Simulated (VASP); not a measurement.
# RbPt (P-6m2) in VASP: further runs

The runs below take RbPt through single point, relaxation of shape and atoms at fixed volume, with PBE.

All numbers are computed with VASP 6.6.1; they aren't measurements. Logs are shortened: lines on timing, memory, paths and dates and some standing lists are left out, and cuts for length are marked.

### 1 The cell of the first run

The structure is hexagonal, space group P-6m2 (No. 187). The conventional cell has a = 3.134 Å, b = 3.134 Å, c = 5.487 Å, α = 90.00°, β = 90.00°, γ = 120.00°. Within 4.1 Å of Rb (site symmetry -6m2) lie 6 Rb at 3.13 Å and 6 Pt at 3.29 Å. Within 4.1 Å of Pt (site symmetry -6m2) lie 6 Pt at 3.13 Å and 6 Rb at 3.29 Å.

### 2 Single point, PBE (23.33 Å³/atom)

Contents of INCAR:

```
SYSTEM = RbPt
PREC     = Accurate       ! precision mode
ENCUT    = 520            ! plane-wave cutoff, eV
EDIFF    = 1E-7           ! SCF threshold, eV
ISMEAR   = 1              ! smearing method
SIGMA    = 0.15           ! smearing width, eV
LREAL    = .FALSE.        ! projectors in reciprocal space
LASPH    = .TRUE.         ! aspherical terms in the spheres
NELM     = 60             ! most SCF steps
ALGO     = Fast           ! electronic algorithm
ISIF     = 2              ! what is computed and relaxed
LWAVE    = .FALSE.        ! write WAVECAR
LCHARG   = .FALSE.        ! write CHGCAR
GGA      = PE             ! functional
NBANDS   = 16             ! bands
```

Contents of KPOINTS:

```
regular mesh
0
G
  15 15 8
  0 0 0
```

Contents of POSCAR:

```
RbPt
1.0
    3.1335841837      0.0000000000      0.0000000000
   -1.5667920918      2.7137635080      0.0000000000
    0.0000000000      0.0000000000      5.4866731968
Rb Pt
1 1
Direct
    0.0000000000      0.0000000000      0.5000000000
    0.6666666667      0.3333333333      0.0000000000
```

Potentials or basis: VASP PAW PBE potentials, release 64 (Rb_sv, Pt).

Launch:

```console
$ cat potpaw_PBE.64/Rb_sv/POTCAR potpaw_PBE.64/Pt/POTCAR > POTCAR
$ mpirun -np 1 vasp_std > vasp.out
```

OUTCAR:

```text
SYSTEM = RbPt
   PREC = Accurate
   ENCUT = 520
   EDIFF = 1E-7
   ISMEAR = 1
   LREAL = .FALSE.
   LASPH = .TRUE.
   NELM = 60
   ISIF = 2
   GGA = PE

 ion  position               nearest neighbor table
   1  0.000  0.000  0.500-   2 3.29   2 3.29   2 3.29   2 3.29   2 3.29   2 3.29   2 4.54   2 4.54
                             2 4.54   2 4.54   2 4.54   2 4.54
   2  0.667  0.333  0.000-   1 3.29   1 3.29   1 3.29   1 3.29   1 3.29   1 3.29   1 4.54   1 4.54
                             1 4.54   1 4.54   1 4.54   1 4.54

  LATTYP: Found a hexagonal cell.
 ALAT       =     3.1335841837
 C/A-ratio  =     1.7509257372

  Lattice vectors:

 A1 = (   3.1335841837,   0.0000000000,   0.0000000000)
 A2 = (  -1.5667920918,   2.7137635080,   0.0000000000)
 A3 = (   0.0000000000,   0.0000000000,   5.4866731968)

Analysis of symmetry for initial positions (statically):
=====================================================================
 Subroutine PRICEL returns:
 Original cell was already a primitive cell.

 Routine SETGRP: Setting up the symmetry group for a
 hexagonal supercell.

 Subroutine GETGRP returns: Found 12 space group operations
 (whereof 12 operations were pure point group operations)
 out of a pool of 24 trial point group operations.

The static configuration has the point symmetry D_3h.

Analysis of symmetry for dynamics (positions and initial velocities):
=====================================================================
 Subroutine PRICEL returns:
 Original cell was already a primitive cell.

 Routine SETGRP: Setting up the symmetry group for a
 hexagonal supercell.

 Subroutine GETGRP returns: Found 12 space group operations
 (whereof 12 operations were pure point group operations)
 out of a pool of 24 trial point group operations.

The dynamic configuration has the point symmetry D_3h.

 Subroutine INISYM returns: Found 12 space group operations
 (whereof 12 operations are pure point group operations),
 and found     1 'primitive' translations

----------------------------------------------------------------------------------------

                                     Primitive cell

  volume of cell :      46.6576

  direct lattice vectors                    reciprocal lattice vectors
     3.133584184  0.000000000  0.000000000     0.319123388  0.184245974  0.000000000
    -1.566792092  2.713763508  0.000000000     0.000000000  0.368491947  0.000000000
     0.000000000  0.000000000  5.486673197     0.000000000  0.000000000  0.182259807

  length of vectors
     3.133584184  3.133584184  5.486673197     0.368491947  0.368491947  0.182259807

  position of ions in fractional coordinates (direct lattice)
     0.000000000  0.000000000  0.500000000
     0.666666667  0.333333333  0.000000000

  ion indices of the primitive-cell ions
   primitive index   ion index
                 1           1
                 2           2

----------------------------------------------------------------------------------------

 KPOINTS: regular mesh

Automatic generation of k-mesh.
 Grid dimensions read from file:
 generate k-points for:   15   15    8

 Generating k-lattice:

  Cartesian coordinates                     Fractional coordinates (reciprocal lattice)
     0.021274893  0.012283065  0.000000000     0.066666667  0.000000000  0.000000000
     0.000000000  0.024566130  0.000000000     0.000000000  0.066666667  0.000000000
     0.000000000  0.000000000  0.022782476     0.000000000  0.000000000  0.125000000

  Length of vectors
     0.024566130  0.024566130  0.022782476

  Shift w.r.t. Gamma in fractional coordinates (k-lattice)
     0.000000000  0.000000000  0.000000000

 Subroutine IBZKPT returns following result:
 ===========================================

 Found    135 irreducible k-points:

 Following reciprocal coordinates:
            Coordinates               Weight
  0.000000  0.000000  0.000000      1.000000
  0.066667  0.000000  0.000000      6.000000
  0.133333 -0.000000  0.000000      6.000000
  0.200000  0.000000  0.000000      6.000000
  0.266667 -0.000000  0.000000      6.000000
  0.333333 -0.000000  0.000000      6.000000
[... 16 lines left out ...]
  0.333333  0.200000  0.000000     12.000000
  0.400000  0.200000  0.000000      6.000000
 [... further k-points ...]
   k-points           NKPTS =    135   k-points in BZ     NKDIM =    135   number of bands    NBANDS=     16
   number of dos      NEDOS =    301   number of ions     NIONS =      2
   total plane-waves  NPLWV =  24192
   dimension x,y,z NGX =    24 NGY =   24 NGZ =   42
   dimension x,y,z NGXF=    48 NGYF=   48 NGZF=   84
   ions per type =               1   1
   NGX,Y,Z   is equivalent  to a cutoff of  12.73, 12.73, 12.73 a.u.
   NGXF,Y,Z  is equivalent  to a cutoff of  25.47, 25.47, 25.45 a.u.
 SYSTEM =  RbPt
   PREC   = accura    normal or accurate (medium, high low for compatibility)
   ISTART =      0    job   : 0-new  1-cont  2-samecut
   ICHARG =      2    charge: 1-file 2-atom 10-const
   ISPIN  =      1    spin polarized calculation?
   LNONCOLLINEAR =      F non collinear calculations
   LSORBIT =      F    spin-orbit coupling
   LASPH  =      T    aspherical Exc in radial PAW
   ENCUT  =  520.0 eV  38.22 Ry    6.18 a.u.   5.83  5.83 10.20*2*pi/ulx,y,z
   NELM   =     60;   NELMIN=  2; NELMDL= -5     # of ELM steps
   EDIFF  = 0.1E-06   stopping-criterion for ELM
   LREAL  =      F    real-space projection
   EDIFFG = 0.1E-05   stopping-criterion for IOM
   NSW    =      0    number of steps for IOM
   IBRION =     -1    ionic relax: 0-MD 1-quasi-New 2-CG
   NFREE  =      0    steps in history (QN), initial steepest desc. (CG)
   ISIF   =      2    stress and relaxation
   ISYM   =      2    0-nonsym 1-usesym 2-fastsym
   POTIM  = 0.5000    time-step for ionic-motion
   TEBEG  =    0.0;   TEEND  =   0.0 temperature during run
   PSTRESS=    0.0 pullay stress
   NELECT =      19.0000    total number of electrons
   NUPDOWN=      -1.0000    fix difference up-down
   EMIN   =  10.00;   EMAX   =-10.00  energy-range for DOS
   EFERMI =   0.00;   METHOD = LEGACY
   ISMEAR =     1;   SIGMA  =   0.15  broadening in eV -4-tet -1-fermi 0-gaus
   EFERMI_NEDOS =   21; number of points for ismear=-14 and -15
   IALGO  =     68    algorithm
   IMIX   =      4    mixing-type and parameters
     AMIX     =   0.40;   BMIX     =  1.00
     AMIX_MAG =   1.60;   BMIX_MAG =  1.00
  volume/ion in A,a.u.               =      23.33       157.43
  Fermi-wavevector in a.u.,A,eV,Ry     =   1.213441  2.293070 20.033739  1.472438
  Thomas-Fermi vector in A             =   2.348893
   LORBIT       =      0    0 simple, 1 ext, 2 COOP (PROOUT), +10 PAW based schemes
   GGA     = PE    functional components
   LHFCALC =     F    Hartree Fock is set to
   AEXX    =    0.0000 exact exchange contribution
   IVDW    =     0    specifies the selected vdW correction
   LEPSILON=     F    determine dielectric tensor
   LRPA    =     F    only Hartree local field effects (RPA)
 non-spin polarized calculation
 RMM-DIIS sequential band-by-band and
 Methfessel and Paxton  Order N= 1 SIGMA  =   0.15
  energy-cutoff  :      520.00
  volume of cell :       46.66
 maximum number of plane-waves:      1281
 NGX is ok and might be reduce to    24
   NGX = 11   NGY = 11   NGZ = 21

 number of electron      19.0000003 magnetization

 Free energy of the ion-electron system (eV)
  ---------------------------------------------------
  ext. energy  EPLUGINS =         0.00000000
  ---------------------------------------------------
  free energy    TOTEN  =        -6.00217967 eV

  energy without entropy =       -5.99911483  energy(sigma->0) =       -6.00115806

 E-fermi :   5.1861     XC(G=0): -10.4601

 val. band max:        5.1776412524   @ k =   0.2667   0.1333   0.0000
 cond. band min:       5.1871344404   @ k =   0.2667   0.1333   0.1250
 fundamental gap:      0.0094931880
 Fermi energy:         5.1861418735

 k-point     1 :       0.0000    0.0000    0.0000
  band No.  band energies     occupation
      1     -23.9033      2.00000
      2      -7.8129      2.00000
      3      -6.2216      2.00000
      4      -6.2216      2.00000
      5      -0.4934      2.00000
      6       2.4226      2.00000
[... 8 lines left out ...]
     15      15.3464      0.00000
     16      15.4527      0.00000

 k-point     2 :       0.0667    0.0000    0.0000
  band No.  band energies     occupation
      1     -23.8767      2.00000
      2      -7.7837      2.00000
      3      -6.4065      2.00000
      4      -6.2576      2.00000
      5      -0.3640      2.00000
      6       2.4843      2.00000
[... 8 lines left out ...]
     15      15.1158      0.00000
     16      15.4814      0.00000

 k-point     3 :       0.1333   -0.0000    0.0000
  band No.  band energies     occupation
      1     -23.8005      2.00000
      2      -7.6995      2.00000
      3      -6.8969      2.00000
      4      -6.3575      2.00000
      5       0.0065      2.00000
      6       2.6302      2.00000
[... 8 lines left out ...]
     15      14.7413      0.00000
     16      15.2996      0.00000

 k-point     4 :       0.2000    0.0000    0.0000
  band No.  band energies     occupation
      1     -23.6851      2.00000
      2      -7.5714      2.00000
      3      -7.5532      2.00000
      4      -6.4996      2.00000
      5       0.5627      2.00000
      6       2.7431      2.00000
[... 8 lines left out ...]
     15      14.5696      0.00000
     16      14.8069      0.00000
[... 324 lines left out ...]
 k-point    22 :       0.2667    0.2000    0.0000
  band No.  band energies     occupation
      1     -23.2727      2.00000
      2      -8.9796      2.00000
      3      -7.5646      2.00000
      4      -7.1057      2.00000
      5       2.3483      2.00000
      6       2.7604      2.00000
[... 8 lines left out ...]
     15      12.1559      0.00000
     16      13.7726      0.00000

 k-point    23 :       0.3333    0.2000    0.0000
  band No.  band energies     occupation
      1     -23.1996      2.00000
      2      -9.1625      2.00000
      3      -7.7765      2.00000
      4      -7.0217      2.00000
      5       2.2628      2.00000
      6       2.6323      2.00000
[... 8 lines left out ...]
     15      12.7396      0.00000
     16      13.3889      0.00000

 k-point    24 :       0.4000    0.2000    0.0000
  band No.  band energies     occupation
      1     -23.1734      2.00000
      2      -9.2258      2.00000
      3      -7.8516      2.00000
      4      -6.9914      2.00000
      5       2.2288      2.00000
      6       2.5858      2.00000
[... 8 lines left out ...]
     15      12.8672      0.00000
     16      13.6177      0.00000

 [... further k-points ...]

------------------------ aborting loop because EDIFF is reached ----------------------------------------

  FORCE on cell =-STRESS in cart. coord.  units (eV):
  Direction    XX          YY          ZZ          XY          YZ          ZX
  --------------------------------------------------------------------------------------
  -------------------------------------------------------------------------------------
  Total        0.2694496      0.2694496      0.2536070      0.0000000     -0.0000000      0.0000000
  in kB        9.2526385      9.2526385      8.7086215      0.0000000     -0.0000000      0.0000000
  external PRESSURE =       9.0712995 kB  Pullay stress =       0.0000000 kB

 VOLUME and BASIS-vectors are now :
 -----------------------------------------------------------------------------
  energy-cutoff  :      520.00
  volume of cell :       46.66
      direct lattice vectors                 reciprocal lattice vectors
     3.133584184  0.000000000  0.000000000     0.319123388  0.184245974  0.000000000
    -1.566792092  2.713763508  0.000000000     0.000000000  0.368491947  0.000000000
     0.000000000  0.000000000  5.486673197     0.000000000  0.000000000  0.182259807

 POSITION                                       TOTAL-FORCE (eV/Angst)
 -----------------------------------------------------------------------------------
      0.00000      0.00000      2.74334        -0.000000      0.000000      0.000000
      1.56679      0.90459      0.00000         0.000000     -0.000000      0.000000
 -----------------------------------------------------------------------------------
    total drift:                               -0.000000      0.000000      0.000000

  FREE ENERGIE OF THE ION-ELECTRON SYSTEM (eV)
  ---------------------------------------------------
  free  energy   TOTEN  =        -6.0021796720 eV

  energy  without entropy=       -5.9991148312  energy(sigma->0) =       -6.00115806
```

It took 56 s on 1 thread of Intel Xeon Platinum 8559C (Emerald Rapids), shared host; peak memory 0.23 GiB.

Results:

```yaml
Free_energy: -6.0022 eV
Pressure: 0.9 GPa
Band_gap_on_the_k_mesh: zero (an odd number of electrons rules out a gap without spin polarisation)
```

Caveat: spin-orbit coupling is left out, which moves the levels of the heavy elements.

### 3 Relaxation of shape and atoms at fixed volume, PBE (23.33 Å³/atom)

Contents of INCAR:

```
SYSTEM = RbPt
ALGO     = Fast           ! electronic algorithm
EDIFF    = 1E-6           ! SCF threshold, eV
EDIFFG   = -0.001         ! ionic threshold
ENCUT    = 600            ! plane-wave cutoff, eV
GGA      = PE             ! functional
IBRION   = 2              ! ionic algorithm
ISIF     = 4              ! what is computed and relaxed
ISMEAR   = 1              ! smearing method
LASPH    = .True.         ! aspherical terms in the spheres
LCHARG   = .False.        ! write CHGCAR
LREAL    = .False.        ! projectors in reciprocal space
LWAVE    = .False.        ! write WAVECAR
NELM     = 60             ! most SCF steps
NSW      = 80             ! ionic steps
PREC     = Accurate       ! precision mode
SIGMA    = 0.15           ! smearing width, eV
```

Contents of KPOINTS:

```
k-points
0
Gamma
  15 15 8
  0 0 0
```

Contents of POSCAR:

```
RbPt
1.0
    3.1368241555      0.0000000000      0.0000000000
   -1.5684120777      2.7165694058      0.0000000000
    0.0000000000      0.0000000000      5.4753448695
Rb Pt
1 1
Direct
    0.0000000000      0.0000000000      0.5000000000
    0.6666666667      0.3333333333      0.0000000000
```

Potentials or basis: VASP PAW PBE potentials, release 64 (Rb_sv, Pt).

Launch:

```console
$ cat potpaw_PBE.64/Rb_sv/POTCAR potpaw_PBE.64/Pt/POTCAR > POTCAR
$ mpirun -np 1 vasp_std > vasp.out
```

Wall time 4.3 min (1 thread of Intel Xeon Platinum 8559C (Emerald Rapids), shared host); peak memory 0.28 GiB.

Results (log left out):

```yaml
Free_energy: -6.0021 eV
Energy_gained_by_relaxing: 0.0 meV/atom
Ionic_steps: 21
Pressure_after_relaxing: 0.9 GPa
Band_gap_on_the_k_mesh: zero (an odd number of electrons rules out a gap without spin polarisation)
```

Final structure:
```xyz
2
Lattice="3.1341 0.0000 0.0000 -1.5670 2.7142 0.0000 0.0000 0.0000 5.4849" Properties=species:S:1:pos:R:3 pbc="T T T"
Rb    0.0000    0.0000    2.7425
Pt    1.5670    0.9047    0.0000
```

Levels at points of the mesh, in eV from the Fermi level:
```tsv
k point	band 6	band 7	band 8	band 9	band 10	band 11	band 12	band 13
(0.00, 0.00, 0.00)	-2.76	-1.95	-1.95	-0.94	-0.94	1.99	2.86	5.74
(0.00, 0.00, 0.50)	-1.97	-1.97	-1.81	-0.94	-0.94	-0.66	2.74	5.93
```

Caveat: spin-orbit coupling is left out, which moves the levels of the heavy elements.
